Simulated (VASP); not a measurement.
# TaSeS in VASP: a series of runs, part 2 of 2

VASP 6.6.1. The steps go on from the part before.

### Step 3. Single point, PBE+D3(BJ)

INCAR

```
SYSTEM = TaSeS
  PREC = Accurate
  ENCUT = 520
  EDIFF = 1E-6
  ISMEAR = 0
  SIGMA = 0.1
  LREAL = .FALSE.
  LASPH = .TRUE.
  NELM = 80
  ALGO = Fast
  ISIF = 2
  LWAVE = .FALSE.
  LCHARG = .FALSE.
  LDIPOL = .TRUE.
  IDIPOL = 3
  DIPOL = 0.5 0.5 0.500
  GGA = PE
  IVDW = 12
  NBANDS = 18
```

KPOINTS

```
regular mesh
0
G
  15 15 1
  0 0 0
```

POSCAR

```
TaSeS
1.0
    3.3728128605      0.0000000000      0.0000000000
   -1.6864064303      2.9209416194      0.0000000000
    0.0000000000      0.0000000000     32.0000000000
Ta S Se
1 1 1
Direct
    0.0000000000      0.0000000000      0.5022473927
    0.3333333333      0.6666666667      0.5495922194
    0.3333333333      0.6666666667      0.4481603879
```

Potentials or basis: VASP PAW PBE potentials, release 64 (Ta_pv, S, Se).

On the command line:

```
> cat potpaw_PBE.64/Ta_pv/POTCAR potpaw_PBE.64/S/POTCAR potpaw_PBE.64/Se/POTCAR > POTCAR
> mpirun -np 1 vasp_std > vasp.out
```

OUTCAR:

```text
SYSTEM = TaSeS
   PREC = Accurate
   ENCUT = 520
   EDIFF = 1E-6
   ISMEAR = 0
   LREAL = .FALSE.
   LASPH = .TRUE.
   NELM = 80
   ISIF = 2
   GGA = PE
   IVDW = 12
 IVDW          = 12

 ion  position               nearest neighbor table
   1  0.000  0.000  0.502-   2 2.47   2 2.47   2 2.47   3 2.61   3 2.61   3 2.61
   2  0.333  0.667  0.550-   1 2.47   1 2.47   1 2.47
   3  0.333  0.667  0.448-   1 2.61   1 2.61   1 2.61

  LATTYP: Found a hexagonal cell.
 ALAT       =     3.3728128605
 C/A-ratio  =     9.4876298578

  Lattice vectors:

[... 708 lines left out ...]
  --------------------------------------------------------------------------------------
  -------------------------------------------------------------------------------------
  Total       0.06308     0.06308    -0.03197    -0.00000    -0.00000    -0.00000
  in kB       0.32057     0.32057    -0.16248    -0.00000    -0.00000    -0.00000
  external pressure =        0.16 kB  Pullay stress =        0.00 kB

 VOLUME and BASIS-vectors are now :
 -----------------------------------------------------------------------------
  energy-cutoff  :      520.00
  volume of cell :      315.26
      direct lattice vectors                 reciprocal lattice vectors
     3.372812860  0.000000000  0.000000000     0.296488433  0.171177677  0.000000000
    -1.686406430  2.920941619  0.000000000     0.000000000  0.342355353  0.000000000
     0.000000000  0.000000000 32.000000000     0.000000000  0.000000000  0.031250000

 POSITION                                       TOTAL-FORCE (eV/Angst)
 -----------------------------------------------------------------------------------
      0.00000      0.00000     16.07192        -0.000000     -0.000000      0.019483
     -0.00000      1.94729     17.58695         0.000000      0.000000     -0.015093
     -0.00000      1.94729     14.34113        -0.000000     -0.000000     -0.004390
 -----------------------------------------------------------------------------------
    total drift:                                0.000000     -0.000000      0.000146

  FREE ENERGIE OF THE ION-ELECTRON SYSTEM (eV)
  ---------------------------------------------------
  free  energy   TOTEN  =       -23.1352302907 eV

  energy  without entropy=      -23.1220096925  energy(sigma->0) =      -23.12861999

 vacuum level on the upper side and lower side of the slab         2.067         1.829
```

OSZICAR:

```text
N       E                     dE             d eps       ncg     rms          rms(c)
DAV:   1     0.132496899908E+03    0.13250E+03   -0.95234E+03  1244   0.886E+02
DAV:   2    -0.839569046097E+01   -0.14089E+03   -0.13794E+03  1326   0.178E+02
DAV:   3    -0.233613397937E+02   -0.14966E+02   -0.14867E+02  1422   0.589E+01
DAV:   4    -0.235840289868E+02   -0.22269E+00   -0.22199E+00  1396   0.865E+00
[... 12 lines left out ...]
RMM:  17    -0.222295087199E+02   -0.78903E-04   -0.53071E-06  1161   0.104E-02    0.220E-03
RMM:  18    -0.222295479488E+02   -0.39229E-04   -0.17333E-06   994   0.597E-03    0.188E-03
RMM:  19    -0.222295574772E+02   -0.95285E-05   -0.71540E-07   950   0.343E-03    0.159E-03
RMM:  20    -0.222295684356E+02   -0.10958E-04   -0.56474E-07   845   0.260E-03    0.696E-04
RMM:  21    -0.222295692745E+02   -0.83885E-06   -0.56911E-08   576   0.129E-03
   1 F= -.23135230E+02 E0= -.23128620E+02  d E =-.132206E-01
```

Run time: 4.9 min. Hardware: 1 thread of Intel Xeon Platinum 8488C (Sapphire Rapids), shared host; peak memory 0.57 GiB.

Results:

```yaml
Free_energy: -23.1352 eV
Largest_force: 0.019 eV/Å
Band_gap_on_the_k_mesh: none (metal or under the smearing width)
Dispersion_energy_per_atom: -0.302 eV
```

Forces in eV/Å, atoms in the order of the input:
```
Ta   0.000  0.000  0.019
S    0.000  0.000 -0.015
Se   0.000  0.000 -0.004
```

### Step 4. Single point, PBE+D3(BJ) (the clean substrate in the cell of the map)

INCAR

```
PREC     = Accurate       # precision mode
ENCUT    = 520            # plane-wave cutoff, eV
EDIFF    = 1E-6           # SCF threshold, eV
ISMEAR   = 0              # smearing method
SIGMA    = 0.1            # smearing width, eV
LREAL    = F              # projectors in reciprocal space
LASPH    = T              # aspherical terms in the spheres
NELM     = 100            # most SCF steps
ALGO     = Normal         # electronic algorithm
ISIF     = 2              # what is computed and relaxed
LWAVE    = F              # write WAVECAR
LCHARG   = T              # write CHGCAR
LDIPOL   = T            
IDIPOL   = 3            
DIPOL    = 0.5 0.5 0.302
GGA      = PE             # functional
IVDW     = 12             # dispersion correction
LELF     = T              # ELF
LVHAR    = T            
LVACPOTAV= T            
NBANDS   = 18             # bands
```

KPOINTS

```
Automatic mesh
0
Gamma
  9 9 1
```

POSCAR

```
TaSeS
1.0
    3.3748481083      0.0000000000      0.0000000000
   -1.6874240542      2.9227041957      0.0000000000
    0.0000000000      0.0000000000     18.7410736773
Ta S Se
1 1 1
Direct
    0.0000000000      0.0000000000      0.3056522398
    0.3333333333      0.6666666667      0.3863745377
    0.3333333333      0.6666666667      0.2134349434
```

On the command line:

```
> cat potpaw_PBE.64/Ta_pv/POTCAR potpaw_PBE.64/S/POTCAR potpaw_PBE.64/Se/POTCAR > POTCAR
> mpirun -np 1 vasp_std > vasp.out
```

Wall time 79 s (1 thread of Intel Xeon Platinum 8488C (Sapphire Rapids), shared host); peak memory 0.34 GiB.

It converged, with:

| Property | Result |
| --- | --- |
| Free energy | -23.1370 eV |
| Largest force | 0.029 eV/Å |
| Band gap on the k mesh | none (metal or under the smearing width) |
| Dispersion energy per atom | -0.302 eV |
| Work function of the upper face | 5.69 eV |
| Work function of the lower face | 5.46 eV |

Forces in eV/Å, atoms in the order of the input:
```
Ta   0.000  0.000  0.029
S    0.000  0.000 -0.010
Se   0.000  0.000 -0.018
```

Levels at points of the mesh, in eV from the Fermi level:
```
           k point  band 8  band 9  band 10  band 11  band 12  band 13  band 14  band 15
(0.00, 0.00, 0.00)   -2.41   -1.71    -0.85    -0.85     0.87     3.28     3.28     3.39
```

### Step 5. Summary

```tsv
cell	k mesh	gap on the mesh (eV)	largest force (eV/Å)
P3m1, 105.21 Å³/atom	15 × 15 × 1	none	0.04
P3m1, 105.09 Å³/atom	15 × 15 × 1	none	0.02
the clean substrate in the cell of the map	9 × 9 × 1	none	0.03
```

Alike in all rows: task single point; level PBE+D3(BJ); potentials or basis VASP PAW PBE potentials, release 64 (Ta_pv, S, Se); no spin polarisation; cutoff (eV) 520; smearing gaussian 0.1 eV.

Total energies depend on the potentials used, so only differences within one code and one set of settings carry meaning.
